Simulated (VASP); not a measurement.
The system is Ca2TiN2.

```
Ca Ti N
1.0
    -1.78000    1.78000    6.25000
     1.78000   -1.78000    6.25000
     1.78000    1.78000   -6.25000
Ca Ti N
2 1 2
Direct
  0.66200 0.66200 0.00000
  0.33800 0.33800 0.00000
  0.00000 0.00000 0.00000
  0.14800 0.14800 0.00000
  0.85200 0.85200 0.00000
```

The cell was built by a generator and needn't be a form met in nature.

```yaml
Program: VASP 6.6.1
Task: relaxation of cell and atoms
Functional: PBE
Potentials_or_basis: VASP PAW PBE potentials, release 64 (Ca_sv, Ti_sv, N)
Cutoff: 520 eV
k_mesh: 5 × 5 × 5
Occupations: gaussian, width 0.15 eV
Spin: no spin polarisation
```

At the start: pressure 7.9 GPa; volume 15.84 Å³/atom.

Problem. Where does the relaxation end?

Solution. Over 8 steps the energy falls by 58.5 meV/atom and the volume is 16.71 Å³/atom (+5.5 %); space group I4/mmm (No. 139, to 0.05 Å).

The path:
```
step  energy change (eV)  largest force (eV/Å)  pressure (GPa)  volume (Å³)
   1              0.0000                0.6910            7.86        79.21
   2              0.1329                2.2785           -7.71        88.24
   3             -0.1996                0.9943           -0.28        82.91
   4             -0.2005                0.9356            0.32        82.70
   5             -0.2626                0.4067           -0.37        83.78
   6             -0.2788                0.0713           -0.84        84.51
   7             -0.2802                0.0328           -1.09        84.74
   8             -0.2927                0.0426           -0.30        83.54
```

Final structure:
```cif
data_structure
_symmetry_space_group_name_H-M 'P 1'
_symmetry_Int_Tables_number 1
_cell_length_a 7.1356
_cell_length_b 7.1356
_cell_length_c 7.1356
_cell_angle_alpha 151.313
_cell_angle_beta 151.313
_cell_angle_gamma 41.017
_cell_volume 83.54
loop_
_atom_site_label
_atom_site_type_symbol
_atom_site_fract_x
_atom_site_fract_y
_atom_site_fract_z
_atom_site_occupancy
Ca1 Ca 0.66366 0.66366 0.00000 1
Ca2 Ca 0.33634 0.33634 0.00000 1
Ti1 Ti 0.00000 0.00000 0.00000 1
N1 N 0.14332 0.14332 0.00000 1
N2 N 0.85668 0.85668 0.00000 1
```

Caveat: the k mesh is coarse (spacing up to 0.50 Å⁻¹), so the values aren't converged; the relaxation stopped at a loose force limit of 0.08 eV/Å, so its end isn't a converged minimum.

The PBE cell relaxation behind this (5 atoms in its input) took 12 min on one MPI rank of Intel Xeon Platinum 8259CL (Skylake/Cascade Lake). Command: `mpirun -np 1 vasp_std > vasp.out`. The host was shared with other jobs, which can slow a run.
